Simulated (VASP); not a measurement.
# YWS3 (Pm-3m) in VASP: single point with PBE

Aim: the single point of YWS3 with PBE.

Everything below comes from runs of VASP 6.6.1. Logs are shortened: lines on timing, memory, paths and dates and some standing lists are left out, and cuts for length are marked.

## Step 1: The crystal as given

It takes space group Pm-3m (No. 221, cubic). The conventional cell has a = 4.688 Å, b = 4.688 Å, c = 4.688 Å, α = 90.00°, β = 90.00°, γ = 90.00°. Y (site symmetry m-3m) has 12 S at 3.31 Å as nearest neighbours. W (site symmetry m-3m) has 6 S at 2.34 Å as nearest neighbours. Around S (site symmetry 4/mmm) lie 2 W at 2.34 Å.

The cell was built by a generator and needn't be a form met in nature.

## Step 2: Single point, PBE

File INCAR:

```
SYSTEM = YWS3
PREC = Accurate
ENCUT = 520
EDIFF = 1E-7
ISMEAR = 0
SIGMA = 0.08
LREAL = .False.
LASPH = .True.
NELM = 60
ALGO = Normal
ISIF = 2
LWAVE = .False.
LCHARG = .True.
GGA = PE
LELF = .True.
LVHAR = .True.
NBANDS = 30
```

File KPOINTS:

```
Automatic mesh
0
Gamma
  6 6 6
  0 0 0
```

File POSCAR:

```
YWS3
1.0
    0.0000000000     -4.6880255300      0.0000000000
    0.0000000000      0.0000000000      4.6880255300
   -4.6880255300      0.0000000000      0.0000000000
Y W S
1 1 3
Direct
    0.0000000000      0.0000000000      0.0000000000
    0.5000000000      0.5000000000      0.5000000000
    0.5000000000      0.5000000000      0.0000000000
    0.5000000000      0.0000000000      0.5000000000
    0.0000000000      0.5000000000      0.5000000000
```

Potentials or basis: VASP PAW PBE potentials, release 64 (Y_sv, W_sv, S).

The run is started by

```bash
cat potpaw_PBE.64/Y_sv/POTCAR potpaw_PBE.64/W_sv/POTCAR potpaw_PBE.64/S/POTCAR > POTCAR
mpirun -np 1 vasp_std > vasp.out
```

OUTCAR:

```text
SYSTEM = YWS3
   PREC = Accurate
   ENCUT = 520
   EDIFF = 1E-7
   ISMEAR = 0
   LREAL = .False.
   LASPH = .True.
   NELM = 60
   ISIF = 2
   GGA = PE

 ion  position               nearest neighbor table
   1  0.000  0.000  0.000-   3 3.31   4 3.31   5 3.31   4 3.31   5 3.31   3 3.31   5 3.31   5 3.31
                             3 3.31   4 3.31   4 3.31   3 3.31
   2  0.500  0.500  0.500-   3 2.34   4 2.34   5 2.34   3 2.34   4 2.34   5 2.34
   3  0.500  0.500  0.000-   2 2.34   2 2.34   1 3.31   1 3.31   1 3.31   1 3.31
   4  0.500  0.000  0.500-   2 2.34   2 2.34   1 3.31   1 3.31   1 3.31   1 3.31
   5  0.000  0.500  0.500-   2 2.34   2 2.34   1 3.31   1 3.31   1 3.31   1 3.31

  LATTYP: Found a simple cubic cell.
 ALAT       =     4.6880255300

  Lattice vectors:

 A1 = (   0.0000000000,  -4.6880255300,   0.0000000000)
 A2 = (   0.0000000000,   0.0000000000,   4.6880255300)
 A3 = (  -4.6880255300,   0.0000000000,   0.0000000000)

Analysis of symmetry for initial positions (statically):
=====================================================================
 Subroutine PRICEL returns:
 Original cell was already a primitive cell.

 Routine SETGRP: Setting up the symmetry group for a
 simple cubic supercell.

 Subroutine GETGRP returns: Found 48 space group operations
 (whereof 48 operations were pure point group operations)
 out of a pool of 48 trial point group operations.

The static configuration has the point symmetry O_h .

Analysis of symmetry for dynamics (positions and initial velocities):
=====================================================================
 Subroutine PRICEL returns:
 Original cell was already a primitive cell.

 Routine SETGRP: Setting up the symmetry group for a
 simple cubic supercell.

 Subroutine GETGRP returns: Found 48 space group operations
 (whereof 48 operations were pure point group operations)
 out of a pool of 48 trial point group operations.

The dynamic configuration has the point symmetry O_h .

 Subroutine INISYM returns: Found 48 space group operations
 (whereof 48 operations are pure point group operations),
 and found     1 'primitive' translations

----------------------------------------------------------------------------------------

                                     Primitive cell

  volume of cell :     103.0315

  direct lattice vectors                    reciprocal lattice vectors
     0.000000000 -4.688025530  0.000000000     0.000000000 -0.213309419  0.000000000
     0.000000000  0.000000000  4.688025530     0.000000000  0.000000000  0.213309419
    -4.688025530  0.000000000  0.000000000    -0.213309419  0.000000000  0.000000000

  length of vectors
     4.688025530  4.688025530  4.688025530     0.213309419  0.213309419  0.213309419

  position of ions in fractional coordinates (direct lattice)
     0.000000000  0.000000000  0.000000000
     0.500000000  0.500000000  0.500000000
     0.500000000  0.500000000  0.000000000
     0.500000000  0.000000000  0.500000000
     0.000000000  0.500000000  0.500000000

  ion indices of the primitive-cell ions
   primitive index   ion index
                 1           1
                 2           2
                 3           3
                 4           4
                 5           5

----------------------------------------------------------------------------------------

 KPOINTS: Automatic mesh

Automatic generation of k-mesh.
 Grid dimensions read from file:
 generate k-points for:    6    6    6

 Generating k-lattice:

  Cartesian coordinates                     Fractional coordinates (reciprocal lattice)
     0.000000000 -0.035551570  0.000000000     0.166666667  0.000000000  0.000000000
     0.000000000  0.000000000  0.035551570     0.000000000  0.166666667  0.000000000
    -0.035551570  0.000000000  0.000000000     0.000000000  0.000000000  0.166666667

  Length of vectors
     0.035551570  0.035551570  0.035551570

  Shift w.r.t. Gamma in fractional coordinates (k-lattice)
     0.000000000  0.000000000  0.000000000

 Subroutine IBZKPT returns following result:
 ===========================================

 Found     20 irreducible k-points:

 Following reciprocal coordinates:
            Coordinates               Weight
  0.000000  0.000000  0.000000      1.000000
  0.166667  0.000000  0.000000      6.000000
  0.333333  0.000000  0.000000      6.000000
  0.500000  0.000000  0.000000      3.000000
  0.166667  0.166667  0.000000     12.000000
  0.333333  0.166667  0.000000     24.000000
[... 12 lines left out ...]
  0.500000  0.500000  0.333333      6.000000
  0.500000  0.500000  0.500000      1.000000
   k-points           NKPTS =     20   k-points in BZ     NKDIM =     20   number of bands    NBANDS=     30
   number of dos      NEDOS =    301   number of ions     NIONS =      5
   total plane-waves  NPLWV =  46656
   dimension x,y,z NGX =    36 NGY =   36 NGZ =   36
   dimension x,y,z NGXF=    72 NGYF=   72 NGZF=   72
   ions per type =               1   1   3
   NGX,Y,Z   is equivalent  to a cutoff of  12.77, 12.77, 12.77 a.u.
   NGXF,Y,Z  is equivalent  to a cutoff of  25.53, 25.53, 25.53 a.u.
 SYSTEM =  YWS3
   PREC   = accura    normal or accurate (medium, high low for compatibility)
   ISTART =      0    job   : 0-new  1-cont  2-samecut
   ICHARG =      2    charge: 1-file 2-atom 10-const
   ISPIN  =      1    spin polarized calculation?
   LNONCOLLINEAR =      F non collinear calculations
   LSORBIT =      F    spin-orbit coupling
   LASPH  =      T    aspherical Exc in radial PAW
   ENCUT  =  520.0 eV  38.22 Ry    6.18 a.u.   8.72  8.72  8.72*2*pi/ulx,y,z
   NELM   =     60;   NELMIN=  2; NELMDL= -5     # of ELM steps
   EDIFF  = 0.1E-06   stopping-criterion for ELM
   LREAL  =      F    real-space projection
   EDIFFG = 0.1E-05   stopping-criterion for IOM
   NSW    =      0    number of steps for IOM
   IBRION =     -1    ionic relax: 0-MD 1-quasi-New 2-CG
   NFREE  =      0    steps in history (QN), initial steepest desc. (CG)
   ISIF   =      2    stress and relaxation
   ISYM   =      2    0-nonsym 1-usesym 2-fastsym
   POTIM  = 0.5000    time-step for ionic-motion
   TEBEG  =    0.0;   TEEND  =   0.0 temperature during run
   PSTRESS=    0.0 pullay stress
   NELECT =      43.0000    total number of electrons
   NUPDOWN=      -1.0000    fix difference up-down
   EMIN   =  10.00;   EMAX   =-10.00  energy-range for DOS
   EFERMI =   0.00;   METHOD = LEGACY
   ISMEAR =     0;   SIGMA  =   0.08  broadening in eV -4-tet -1-fermi 0-gaus
   EFERMI_NEDOS =   21; number of points for ismear=-14 and -15
   IALGO  =     38    algorithm
   IMIX   =      4    mixing-type and parameters
     AMIX     =   0.40;   BMIX     =  1.00
     AMIX_MAG =   1.60;   BMIX_MAG =  1.00
  volume/ion in A,a.u.               =      20.61       139.06
  Fermi-wavevector in a.u.,A,eV,Ry     =   1.223417  2.311922 20.364493  1.496748
  Thomas-Fermi vector in A             =   2.358528
   LORBIT       =      0    0 simple, 1 ext, 2 COOP (PROOUT), +10 PAW based schemes
   GGA     = PE    functional components
   LHFCALC =     F    Hartree Fock is set to
   AEXX    =    0.0000 exact exchange contribution
   IVDW    =     0    specifies the selected vdW correction
   LEPSILON=     F    determine dielectric tensor
   LRPA    =     F    only Hartree local field effects (RPA)
 non-spin polarized calculation
 Gauss-broadening in eV      SIGMA  =   0.08
  energy-cutoff  :      520.00
  volume of cell :      103.03
 maximum number of plane-waves:      2800
 NGX is ok and might be reduce to    36
   NGX = 17   NGY = 17   NGZ = 17

 number of electron      43.0000005 magnetization

 Free energy of the ion-electron system (eV)
  ---------------------------------------------------
  ext. energy  EPLUGINS =         0.00000000
  ---------------------------------------------------
  free energy    TOTEN  =       -34.46558333 eV

  energy without entropy =      -34.45571250  energy(sigma->0) =      -34.46064792

 E-fermi :   7.0313     XC(G=0): -10.4027

 val. band max:        6.9794170700   @ k =   0.0000   0.0000   0.0000
 cond. band min:       7.0591764192   @ k =   0.5000   0.3333   0.0000
 fundamental gap:      0.0797593492
 Fermi energy:         7.0312591835

 k-point     1 :       0.0000    0.0000    0.0000
  band No.  band energies     occupation
      1     -68.0390      2.00000
      2     -38.0178      2.00000
      3     -32.3361      2.00000
      4     -32.3361      2.00000
      5     -32.3361      2.00000
      6     -17.8876      2.00000
[... 22 lines left out ...]
     29       8.0928      0.00000
     30       8.0928      0.00000

 k-point     2 :       0.1667    0.0000    0.0000
  band No.  band energies     occupation
      1     -68.0390      2.00000
      2     -38.0177      2.00000
      3     -32.3381      2.00000
      4     -32.3360      2.00000
      5     -32.3360      2.00000
      6     -17.8930      2.00000
[... 22 lines left out ...]
     29       8.3872      0.00000
     30       8.3872      0.00000

 k-point     3 :       0.3333    0.0000    0.0000
  band No.  band energies     occupation
      1     -68.0390      2.00000
      2     -38.0174      2.00000
      3     -32.3420      2.00000
      4     -32.3360      2.00000
      5     -32.3360      2.00000
      6     -17.9036      2.00000
[... 22 lines left out ...]
     29       9.0433      0.00000
     30       9.0433      0.00000

 k-point     4 :       0.5000    0.0000    0.0000
  band No.  band energies     occupation
      1     -68.0390      2.00000
      2     -38.0173      2.00000
      3     -32.3440      2.00000
      4     -32.3359      2.00000
      5     -32.3359      2.00000
      6     -17.9089      2.00000
[... 484 lines left out ...]
     29       9.1870      0.00000
     30      11.7939      0.00000

 k-point    19 :       0.5000    0.5000    0.3333
  band No.  band energies     occupation
      1     -68.0389      2.00000
      2     -38.0166      2.00000
      3     -32.3437      2.00000
      4     -32.3437      2.00000
      5     -32.3417      2.00000
      6     -17.9019      2.00000
[... 22 lines left out ...]
     29       8.9192      0.00000
     30      11.8973      0.00000

 k-point    20 :       0.5000    0.5000    0.5000
  band No.  band energies     occupation
      1     -68.0388      2.00000
      2     -38.0165      2.00000
      3     -32.3437      2.00000
      4     -32.3437      2.00000
      5     -32.3437      2.00000
      6     -17.9011      2.00000
[... 22 lines left out ...]
     29       8.4218      0.00000
     30      13.2800      0.00000

------------------------ aborting loop because EDIFF is reached ----------------------------------------

  FORCE on cell =-STRESS in cart. coord.  units (eV):
  Direction    XX          YY          ZZ          XY          YZ          ZX
  --------------------------------------------------------------------------------------
  -------------------------------------------------------------------------------------
  Total        0.0285608      0.0285608      0.0285608      0.0000000     -0.0000000      0.0000000
  in kB        0.4441314      0.4441314      0.4441314      0.0000000     -0.0000000      0.0000000
  external PRESSURE =       0.4441314 kB  Pullay stress =       0.0000000 kB

 VOLUME and BASIS-vectors are now :
 -----------------------------------------------------------------------------
  energy-cutoff  :      520.00
  volume of cell :      103.03
      direct lattice vectors                 reciprocal lattice vectors
     0.000000000 -4.688025530  0.000000000     0.000000000 -0.213309419  0.000000000
     0.000000000  0.000000000  4.688025530     0.000000000  0.000000000  0.213309419
    -4.688025530  0.000000000  0.000000000    -0.213309419  0.000000000  0.000000000

 POSITION                                       TOTAL-FORCE (eV/Angst)
 -----------------------------------------------------------------------------------
      0.00000      0.00000      0.00000         0.000000      0.000000      0.000000
     -2.34401     -2.34401      2.34401         0.000000      0.000000      0.000000
      0.00000     -2.34401      2.34401         0.000000      0.000000      0.000000
     -2.34401     -2.34401      0.00000         0.000000      0.000000      0.000000
     -2.34401      0.00000      2.34401         0.000000      0.000000      0.000000
 -----------------------------------------------------------------------------------
    total drift:                               -0.000000     -0.000000      0.000000

  FREE ENERGIE OF THE ION-ELECTRON SYSTEM (eV)
  ---------------------------------------------------
  free  energy   TOTEN  =       -34.4655833281 eV

  energy  without entropy=      -34.4557125038  energy(sigma->0) =      -34.46064792
```

Run time: 74 s. Hardware: 1 thread of AMD EPYC 7R43 (Zen 3), shared host; peak memory 0.22 GiB.

What came out:

```
Free energy            : -34.4656 eV
Pressure               : 0.0 GPa
Band gap on the k mesh : none (metal or under the smearing width)
```
